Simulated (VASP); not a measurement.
Computed with optB86b-vdW, VASP's PBE PAW potentials (set 64) (plane waves; VASP).

A VASP calculation is set up with these files.

KPOINTS:
```
Automatic mesh
0
Gamma
14 14 14
0 0 0
```

**POSCAR**
```
ZrN
1
    0.0000000000     2.2659917801     2.2659917801
    2.2659917801     0.0000000000     2.2659917801
    2.2659917801     2.2659917801     0.0000000000
Zr N
1 1
Direct
  0.0000000000   0.0000000000   0.0000000000
  0.5000000000   0.5000000000   0.5000000000
```

**INCAR**
```
SYSTEM=ZrN
PREC=Accurate; ENCUT=520; LREAL=F
LASPH=T
EDIFF=1E-7; NELM=100; ALGO=Normal
LMAXMIX=4
ISMEAR=1; SIGMA=0.1
GGA=MK; LUSE_VDW=T; AGGAC=0.0
PARAM1=0.1234; PARAM2=1.0
ISIF=2
LWAVE=F; LCHARG=F
```

POTCAR, in this order: Zr_sv N (PBE.64 set). Program: vasp_std.

What VASP printed:

### OSZICAR
```
       N       E                     dE             d eps       ncg     rms          rms(c)
DAV:   1     0.137076471193E+03    0.13708E+03   -0.96226E+03  2512   0.142E+03
DAV:   2    -0.130200654706E+02   -0.15010E+03   -0.14199E+03  2936   0.372E+02
DAV:   3    -0.200246649735E+02   -0.70046E+01   -0.68513E+01  3408   0.777E+01
DAV:   4    -0.203011028857E+02   -0.27644E+00   -0.27601E+00  3372   0.142E+01
DAV:   5    -0.203066629447E+02   -0.55601E-02   -0.55597E-02  3396   0.186E+00    0.240E+01
DAV:   6    -0.168980532001E+02    0.34086E+01   -0.17428E+01  3024   0.341E+01    0.101E+01
DAV:   7    -0.168444180323E+02    0.53635E-01   -0.11301E+00  3272   0.865E+00    0.698E+00
DAV:   8    -0.168318060645E+02    0.12612E-01   -0.19467E-01  2908   0.411E+00    0.113E+00
DAV:   9    -0.168254120593E+02    0.63940E-02   -0.51126E-02  3232   0.149E+00    0.420E-01
DAV:  10    -0.168252916920E+02    0.12037E-03   -0.36749E-03  2876   0.719E-01    0.232E-01
DAV:  11    -0.168252727187E+02    0.18973E-04   -0.26910E-04  2844   0.200E-01    0.394E-02
DAV:  12    -0.168252701630E+02    0.25557E-05   -0.58415E-06  3540   0.262E-02    0.511E-03
DAV:  13    -0.168252702737E+02   -0.11076E-06   -0.34165E-07  2836   0.658E-03    0.114E-03
DAV:  14    -0.168252702415E+02    0.32246E-07   -0.37138E-08  1616   0.196E-03
   1 F= -.16825270E+02 E0= -.16824941E+02  d E =-.988023E-03
```

**OUTCAR**
```
------------------------ aborting loop because EDIFF is reached ----------------------------------------
  FORCE on cell =-STRESS in cart. coord.  units (eV):
  Direction    XX          YY          ZZ          XY          YZ          ZX
  --------------------------------------------------------------------------------------
  Total        1.2436846      1.2436846      1.2436846      0.0000000      0.0000000      0.0000000
  in kB       85.6280106     85.6280106     85.6280106      0.0000000      0.0000000      0.0000000
  external PRESSURE =      85.6280106 kB  Pullay stress =       0.0000000 kB
  volume of cell :       23.27
      direct lattice vectors                 reciprocal lattice vectors
     0.000000000  2.265991780  2.265991780    -0.220653934  0.220653934  0.220653934
     2.265991780  0.000000000  2.265991780     0.220653934 -0.220653934  0.220653934
     2.265991780  2.265991780  0.000000000     0.220653934  0.220653934 -0.220653934
  FREE ENERGIE OF THE ION-ELECTRON SYSTEM (eV)
  ---------------------------------------------------
  free  energy   TOTEN  =       -16.8252702415 eV

  energy  without entropy=      -16.8242822185  energy(sigma->0) =      -16.82494090
```
(Selected blocks of OUTCAR.)

OUTCAR:
```
 val. band max:       12.3660022618   @ k =   0.5000   0.2143   0.0000

 cond. band min:      12.3738153223   @ k =   0.0714   0.0714   0.0000


 Fermi energy:        12.3688016449

 k-point     1 :       0.0000    0.0000    0.0000
  band No.  band energies     occupation
      1     -37.1334      2.00000
      2     -14.7356      2.00000
      3     -14.7356      2.00000
      4     -14.7356      2.00000
      5      -4.0118      2.00000
      6       9.6467      2.00000
      7       9.6467      2.00000
      8       9.6467      2.00000
      9      11.9234      2.00000
     10      11.9234      2.00000
     11      11.9234      2.00000
     12      14.0234     -0.00000

 k-point     2 :       0.0714    0.0000    0.0000
  band No.  band energies     occupation
      1     -37.1254      2.00000
      2     -14.8091      2.00000
      3     -14.7409      2.00000
      4     -14.7409      2.00000
      5      -3.8988      2.00000
      6       9.2008      2.00000
      7       9.3337      2.00000
      8       9.3337      2.00000
      9      12.0867      2.00049
     10      12.0867      2.00049
     11      12.0873      2.00051
     12      14.4203      0.00000

 k-point     3 :       0.1429    0.0000    0.0000
  band No.  band energies     occupation
      1     -37.1028      2.00000
      2     -15.0090      2.00000
      3     -14.7555      2.00000
      4     -14.7555      2.00000
      5      -3.5839      2.00000
      6       8.2358      2.00000
      7       8.6657      2.00000
      8       8.6657      2.00000
      9      12.3878      0.68474
     10      12.5005     -0.06863
     11      12.5005     -0.06863
     12      15.3972      0.00000

 k-point     4 :       0.2143    0.0000    0.0000
  band No.  band energies     occupation
      1     -37.0699      2.00000
      2     -15.2840      2.00000
      3     -14.7764      2.00000
      4     -14.7764      2.00000
      5      -3.1292      2.00000
      6       7.1536      2.00000
...
```

The compound is ZrN in the rock salt structure. This cell is one point of a volume scan, at 0.97 of the reference volume. The electron count is odd and the run is not spin-polarised, which forces a metal.
